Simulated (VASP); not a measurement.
Level of theory: PBE GGA, VASP's PBE PAW potentials (set 64) (plane waves; VASP).

The input files of a VASP run:

### INCAR
```
# general
SYSTEM   =  Sn
PREC     =  Accurate
ENCUT    =  500   # plane-wave cut-off (eV)
LREAL    =  .FALSE.   # projection in real space or not
LASPH    =  .TRUE.   # aspherical one-centre terms

# electronic loop
EDIFF    =  1E-6   # SCF stop (eV)
NELM     =  100
ALGO     =  Normal   # blocked Davidson
LMAXMIX  =  4

# smearing
ISMEAR   =  1   # Methfessel-Paxton
SIGMA    =  0.1   # width (eV)

# functional
GGA      =  PE

# ions
IBRION   =  2   # conjugate gradients
NSW      =  40   # most ionic steps
ISIF     =  3   # ions, shape and volume
EDIFFG   =  -0.02
PSTRESS  =  300

# output
LWAVE    =  .FALSE.
LCHARG   =  .FALSE.
```

KPOINTS:
```
Automatic
0
gamma
14 14 14
0 0 0
```

POSCAR:
```
Sn
1
   -2.7444317307     2.7444317307     1.4874305772
    2.7444317307    -2.7444317307     1.4874305772
    2.7444317307     2.7444317307    -1.4874305772
Sn
2
Direct
  0.2500000000   0.7500000000   0.5000000000
  0.0000000000   0.0000000000   0.0000000000
```

POTCAR, in this order: Sn_d (PBE.64 set). Program: vasp_std.

What VASP printed:

File OSZICAR:
```
       N       E                     dE             d eps       ncg     rms          rms(c)
DAV:   1     0.198300242309E+03    0.19830E+03   -0.14735E+04  8854   0.254E+03
DAV:   2     0.955195974249E+01   -0.18875E+03   -0.18629E+03  8804   0.445E+02
DAV:   3    -0.658651171496E+01   -0.16138E+02   -0.15980E+02  9894   0.135E+02
DAV:   4    -0.704307053211E+01   -0.45656E+00   -0.45553E+00 10356   0.245E+01
DAV:   5    -0.705987976773E+01   -0.16809E-01   -0.16808E-01 11982   0.425E+00    0.339E+00
DAV:   6    -0.702519973302E+01    0.34680E-01   -0.37898E-02 11630   0.341E+00    0.190E+00
DAV:   7    -0.701053893968E+01    0.14661E-01   -0.26067E-02 11538   0.280E+00    0.188E-01
DAV:   8    -0.701015978280E+01    0.37916E-03   -0.25512E-03 11078   0.784E-01    0.350E-02
DAV:   9    -0.701016744898E+01   -0.76662E-05   -0.69623E-05 10558   0.917E-02    0.161E-02
DAV:  10    -0.701016314009E+01    0.43089E-05   -0.82701E-06 11384   0.437E-02    0.213E-03
DAV:  11    -0.701016351528E+01   -0.37519E-06   -0.39477E-07  4988   0.103E-02
   1 F= 0.13808077E+01 E0= 0.13807719E+01  d E =0.138081E+01
       N       E                     dE             d eps       ncg     rms          rms(c)
DAV:   1    -0.193243219253E+02   -0.12314E+02   -0.23427E+02  9584   0.234E+02    0.221E+01
DAV:   2    -0.719230394348E+01    0.12132E+02   -0.24567E+01 10918   0.140E+02    0.853E+00
DAV:   3    -0.514600067267E+01    0.20463E+01   -0.43522E+00 11512   0.439E+01    0.179E+00
DAV:   4    -0.500115201872E+01    0.14485E+00   -0.30821E-01 12512   0.521E+00    0.372E-01
DAV:   5    -0.499873444297E+01    0.24176E-02   -0.16567E-02 11354   0.204E+00    0.235E-01
DAV:   6    -0.499873893805E+01   -0.44951E-05   -0.37843E-03 10220   0.716E-01    0.368E-02
DAV:   7    -0.499867501673E+01    0.63921E-04   -0.30576E-04 11512   0.319E-01    0.789E-03
DAV:   8    -0.499867273542E+01    0.22813E-05   -0.12452E-05  9726   0.353E-02    0.194E-03
DAV:   9    -0.499867366525E+01   -0.92984E-06   -0.66648E-07  5740   0.127E-02
   2 F= 0.18014734E+01 E0= 0.18016168E+01  d E =0.420666E+00
       N       E                     dE             d eps       ncg     rms          rms(c)
DAV:   1    -0.126675764551E+02   -0.76689E+01   -0.15593E+02  9520   0.291E+02    0.132E+01
DAV:   2    -0.795434337350E+01    0.47132E+01   -0.77306E+00 11310   0.521E+01    0.624E+00
DAV:   3    -0.664954507816E+01    0.13048E+01   -0.42277E+00 11510   0.363E+01    0.731E-01
DAV:   4    -0.660331499077E+01    0.46230E-01   -0.26927E-01 11470   0.778E+00    0.377E-01
DAV:   5    -0.659582660601E+01    0.74884E-02   -0.13592E-02 13716   0.186E+00    0.123E-01
DAV:   6    -0.659399161670E+01    0.18350E-02   -0.18593E-03  9734   0.443E-01    0.217E-02
DAV:   7    -0.659398885111E+01    0.27656E-05   -0.10554E-04 10220   0.144E-01    0.561E-03
DAV:   8    -0.659398910237E+01   -0.25126E-06   -0.19768E-05 11422   0.691E-02    0.508E-03
DAV:   9    -0.659398812445E+01    0.97792E-06   -0.16894E-06  4834   0.248E-02
   3 F= 0.12870632E+01 E0= 0.12870915E+01  d E =-.937446E-01
       N       E                     dE             d eps       ncg     rms          rms(c)
DAV:   1    -0.657365934408E+01    0.20330E-01   -0.54897E-02  9526   0.448E+00    0.277E-01
DAV:   2    -0.657158308147E+01    0.20763E-02   -0.33701E-03 11338   0.116E+00    0.124E-01
DAV:   3    -0.657109883926E+01    0.48424E-03   -0.13781E-03 11524   0.706E-01    0.153E-02
DAV:   4    -0.657108666794E+01    0.12171E-04   -0.57710E-05 10408   0.103E-01    0.457E-03
DAV:   5    -0.657108686442E+01   -0.19649E-06   -0.17340E-06  7470   0.158E-02
   4 F= 0.12868224E+01 E0= 0.12868498E+01  d E =-.939853E-01
       N       E                     dE             d eps       ncg     rms          rms(c)
DAV:   1    -0.658198750053E+01   -0.10901E-01   -0.11152E-02  9534   0.203E+00    0.125E-01
DAV:   2    -0.658157242614E+01    0.41507E-03   -0.68380E-04 11344   0.520E-01    0.561E-02
DAV:   3    -0.658147022335E+01    0.10220E-03   -0.28206E-04 11524   0.319E-01    0.681E-03
DAV:   4    -0.658146187465E+01    0.83487E-05   -0.11687E-05 10478   0.465E-02    0.210E-03
DAV:   5    -0.658146056366E+01    0.13110E-05   -0.25968E-07  4726   0.722E-03    0.889E-04
DAV:   6    -0.658145990211E+01    0.66155E-06   -0.26129E-07  4560   0.654E-03
   5 F= 0.12868829E+01 E0= 0.12869107E+01  d E =-.939248E-01
       N       E                     dE             d eps       ncg     rms          rms(c)
DAV:   1    -0.658084868315E+01    0.61188E-03   -0.15160E-02 10578   0.115E+00    0.117E-01
DAV:   2    -0.658048022845E+01    0.36845E-03   -0.75944E-04 10876   0.492E-01    0.715E-02
DAV:   3    -0.658028630070E+01    0.19393E-03   -0.42354E-04 12496   0.334E-01    0.100E-02
DAV:   4    -0.658029120702E+01   -0.49063E-05   -0.63664E-05  9326   0.978E-02    0.541E-03
DAV:   5    -0.658029141583E+01   -0.20881E-06   -0.16294E-06  5768   0.234E-02
   6 F= 0.12867999E+01 E0= 0.12868122E+01  d E =-.830239E-04
       N       E                     dE             d eps       ncg     rms          rms(c)
DAV:   1    -0.657968773088E+01    0.60348E-03   -0.72863E-03 10562   0.795E-01    0.813E-02
DAV:   2    -0.657951076592E+01    0.17696E-03   -0.36263E-04 10866   0.341E-01    0.495E-02
DAV:   3    -0.657941799251E+01    0.92773E-04   -0.20269E-04 12542   0.231E-01    0.694E-03
DAV:   4    -0.657942045074E+01   -0.24582E-05   -0.30579E-05  9354   0.677E-02    0.377E-03
DAV:   5    -0.657942062894E+01   -0.17820E-06   -0.76432E-07  5048   0.164E-02
   7 F= 0.12867900E+01 E0= 0.12867910E+01  d E =-.928819E-04
       N       E                     dE             d eps       ncg     rms          rms(c)
DAV:   1    -0.656621597186E+01    0.13204E-01   -0.20890E-02  9548   0.276E+00    0.171E-01
DAV:   2    -0.656542651851E+01    0.78945E-03   -0.12958E-03 11332   0.713E-01    0.766E-02
DAV:   3    -0.656524341221E+01    0.18311E-03   -0.52619E-04 11558   0.435E-01    0.958E-03
DAV:   4    -0.656524097735E+01    0.24349E-05   -0.23088E-05 10534   0.647E-02    0.291E-03
DAV:   5    -0.656524148075E+01   -0.50340E-06   -0.51879E-07  5166   0.100E-02
   8 F= 0.12867452E+01 E0= 0.12867459E+01  d E =-.447575E-04
```

### OUTCAR
```
------------------------ aborting loop because EDIFF is reached ----------------------------------------
  FORCE on cell =-STRESS in cart. coord.  units (eV):
  Direction    XX          YY          ZZ          XY          YZ          ZX
  --------------------------------------------------------------------------------------
  Total        7.8878756      7.8878756      7.8713880      0.0000000      0.0000000      0.0000000
  in kB      301.3712021    301.3712021    300.7412613      0.0000000      0.0000000      0.0000000
  external PRESSURE =       1.1612218 kB  Pullay stress =     300.0000000 kB
  volume of cell :       41.93
      direct lattice vectors                 reciprocal lattice vectors
    -2.681784489  2.681784489  1.457676471     0.000000000  0.186443020  0.343011642
     2.681784489 -2.681784489  1.457676471     0.186443020  0.000000000  0.343011642
     2.681784489  2.681784489 -1.457676471     0.186443020  0.186443020  0.000000000
 POSITION                                       TOTAL-FORCE (eV/Angst)
 -----------------------------------------------------------------------------------
      2.68178      0.00000      0.72884         0.000000      0.000000     -0.000000
      5.36357      0.00000      0.00000        -0.000000     -0.000000      0.000000
 -----------------------------------------------------------------------------------
    total drift:                                0.000000     -0.000000      0.000000
  FREE ENERGIE OF THE ION-ELECTRON SYSTEM (eV)
  ---------------------------------------------------
  free  energy   TOTEN  =        -6.5652414807 eV

  energy  without entropy=       -6.5652394595  energy(sigma->0) =       -6.56524081
  enthalpy is  TOTEN    =         1.2867452446 eV   P V=        7.8519867254

 reached required accuracy - stopping structural energy minimisation
```
(Selected blocks of OUTCAR.)

**CONTCAR**
```
Sn
   1.00000000000000
    -2.6817844893179710    2.6817844893179710    1.4576764714479775
     2.6817844893179710   -2.6817844893179710    1.4576764714479775
     2.6817844893179710    2.6817844893179710   -1.4576764714479775
  Sn
     2
Direct
     0.2500000000000000    0.7500000000000000    0.5000000000000000
     0.0000000000000000    1.0000000000000000    1.0000000000000000
```

Energy and stress use the plane-wave basis of the starting cell.

The compound is Sn in the beta structure. This run relaxes it under an external pressure of 30 GPa. Symmetry was kept, so distortions that lower it aren't found.
